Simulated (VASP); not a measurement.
All values below come from PBE GGA with D3 dispersion (Becke-Johnson damping) with spin-orbit coupling, VASP's PBE PAW potentials (set 64) (plane waves; VASP 6.6.1).

VASP ran on this input.

### INCAR
```
LMAXMIX  =  4   # l cut-off of mixed one-centre charges
IVDW  =  12   # D3, Becke-Johnson
ALGO  =  Normal   # blocked Davidson
ISMEAR  =  0   # Gaussian
GGA  =  PE   # PBE
LREAL  =  .FALSE.
ENCUT  =  400   # plane-wave cut-off (eV)
LCHARG  =  .FALSE.
MAGMOM  =  6*0
EDIFF  =  1E-6
SIGMA  =  0.05   # width (eV)
LWAVE  =  .FALSE.
LASPH  =  .TRUE.   # aspherical one-centre terms
GGA_COMPAT  =  .FALSE.
SYSTEM  =  InAs
LSORBIT  =  .TRUE.
PREC  =  Accurate
NELM  =  100   # most electronic steps
```

File POSCAR:
```
InAs
1
    0.0000000000     3.0561740149     3.0561740149
    3.0561740149     0.0000000000     3.0561740149
    3.0561740149     3.0561740149     0.0000000000
As In
1 1
Direct
  0.2500000000   0.2500000000   0.2500000000
  0.0000000000   0.0000000000   0.0000000000
```

KPOINTS_OPT:
```
k-points along high-symmetry lines
8
Line-mode
Reciprocal
  0.000000   0.000000   0.000000 ! GAMMA
 -0.500000  -0.500000   0.000000 ! X

 -0.500000  -0.500000   0.000000 ! X
 -0.375000  -0.375000   0.250000 ! U

 -0.375000   0.000000   0.375000 ! K
  0.000000   0.000000   0.000000 ! GAMMA

  0.000000   0.000000   0.000000 ! GAMMA
  0.000000   0.000000   0.500000 ! L

  0.000000   0.000000   0.500000 ! L
 -0.500000  -0.250000   0.250000 ! W

 -0.500000  -0.250000   0.250000 ! W
 -0.500000  -0.500000   0.000000 ! X
```

### KPOINTS
```
kpoints
0
G
  9 9 9
0 0 0
```

POTCAR, in this order: As In_d (PBE.64 set). Program: vasp_ncl.

The resulting files:

OSZICAR:
```
       N       E                     dE             d eps       ncg     rms          rms(c)
DAV:   1     0.136734563733E+03    0.13673E+03   -0.70213E+03  2860   0.126E+03
DAV:   2     0.547647573958E+01   -0.13126E+03   -0.12742E+03  2960   0.330E+02
DAV:   3    -0.750554129608E+01   -0.12982E+02   -0.12803E+02  3646   0.123E+02
DAV:   4    -0.799300898492E+01   -0.48747E+00   -0.48621E+00  3354   0.256E+01
DAV:   5    -0.801868018957E+01   -0.25671E-01   -0.25668E-01  4446   0.516E+00    0.439E+00
DAV:   6    -0.777096746758E+01    0.24771E+00   -0.38821E-01  3936   0.125E+01    0.240E+00
DAV:   7    -0.775266313718E+01    0.18304E-01   -0.18774E-01  4400   0.369E+00    0.840E-01
DAV:   8    -0.775270151008E+01   -0.38373E-04   -0.12822E-02  4000   0.171E+00    0.560E-01
DAV:   9    -0.775353905696E+01   -0.83755E-03   -0.20871E-03  3650   0.394E-01    0.147E-01
DAV:  10    -0.775374702088E+01   -0.20796E-03   -0.89501E-04  3996   0.626E-01    0.814E-02
DAV:  11    -0.775384144316E+01   -0.94422E-04   -0.25094E-04  3038   0.241E-01    0.104E-02
DAV:  12    -0.775384558170E+01   -0.41385E-05   -0.20218E-05  3520   0.386E-02    0.108E-02
DAV:  13    -0.775384571144E+01   -0.12974E-06   -0.22509E-06  3128   0.110E-02
   1 F= -.83774203E+01 E0= -.83773816E+01  d E =-.774608E-04  mag=     0.0000     0.0000     0.0000
       N       E                     dE             ncg
```

### OUTCAR
```
------------------------ aborting loop because EDIFF is reached ----------------------------------------
 Edisp (eV)   -0.62357
  FORCE on cell =-STRESS in cart. coord.  units (eV):
  Direction    XX          YY          ZZ          XY          YZ          ZX
  --------------------------------------------------------------------------------------
  Total      -0.01248    -0.01248    -0.01248     0.00000    -0.00000     0.00000
  in kB      -0.35029    -0.35029    -0.35029     0.00000    -0.00000     0.00000
  external pressure =       -0.35 kB  Pullay stress =        0.00 kB
  volume of cell :       57.09
      direct lattice vectors                 reciprocal lattice vectors
     0.000000000  3.056174015  3.056174015    -0.163603250  0.163603250  0.163603250
     3.056174015  0.000000000  3.056174015     0.163603250 -0.163603250  0.163603250
     3.056174015  3.056174015  0.000000000     0.163603250  0.163603250 -0.163603250
  FREE ENERGIE OF THE ION-ELECTRON SYSTEM (eV)
  ---------------------------------------------------
  free  energy   TOTEN  =        -8.3774203276 eV

  energy  without entropy=       -8.3773428667  energy(sigma->0) =       -8.37738160

 Ion:    1  E_soc:     -0.0264563

 Ion:    2  E_soc:     -0.0720253
```
(Selected blocks of OUTCAR.)

File OUTCAR:
```
 val. band max:        4.2965104786   @ k =   0.0000   0.0000   0.0000

 cond. band min:       5.0898397873   @ k =   0.4444   0.0000   0.0000


 Fermi energy:         4.2965176372

 k-point     1 :       0.0000    0.0000    0.0000
  band No.  band energies     occupation
      1     -10.6049      1.00000
      2     -10.6049      1.00000
      3     -10.6048      1.00000
      4     -10.6048      1.00000
      5      -9.8076      1.00000
      6      -9.8076      1.00000
      7      -9.7304      1.00000
      8      -9.7304      1.00000
      9      -9.7304      1.00000
     10      -9.7304      1.00000
     11      -7.4707      1.00000
     12      -7.4707      1.00000
     13       3.8276      1.00000
     14       3.8276      1.00000
     15       3.9589      1.00000
     16       3.9589      1.00000
     17       4.2965      0.50008
     18       4.2965      0.50008
     19       4.2965      0.50008
     20       4.2965      0.50008
     21       7.7756      0.00000
     22       7.7756      0.00000
     23       8.2247      0.00000
     24       8.2247      0.00000
     25       8.2247      0.00000
     26       8.2247      0.00000

 k-point     2 :       0.1111    0.0000    0.0000
  band No.  band energies     occupation
      1     -10.6073      1.00000
      2     -10.6073      1.00000
      3     -10.6066      1.00000
      4     -10.6013      1.00000
      5      -9.8101      1.00000
      6      -9.8101      1.00000
      7      -9.7358      1.00000
      8      -9.7358      1.00000
      9      -9.7303      1.00000
     10      -9.7237      1.00000
     11      -7.3495      1.00000
     12      -7.3495      1.00000
     13       2.4719      1.00000
     14       2.4719      1.00000
     15       3.9186      1.00000
     16       3.9186      1.00000
     17       4.1464      0.99999
     18       4.1547      0.99997
     19       5.1134      0.00000
     20       5.1134      0.00000
     21       7.9950      0.00000
     22       7.9950      0.00000
...
```

The structure comes from a measured InAs entry (F-43m) of the Crystallography Open Database, whose conditions weren't checked. It was relaxed first.

The band edges that VASP prints here don't bound a gap: at Γ, four degenerate levels at the Fermi energy are half filled, so the gap is zero. PBE puts the s-like conduction level below them and so makes InAs a semimetal, whereas real InAs is a semiconductor.
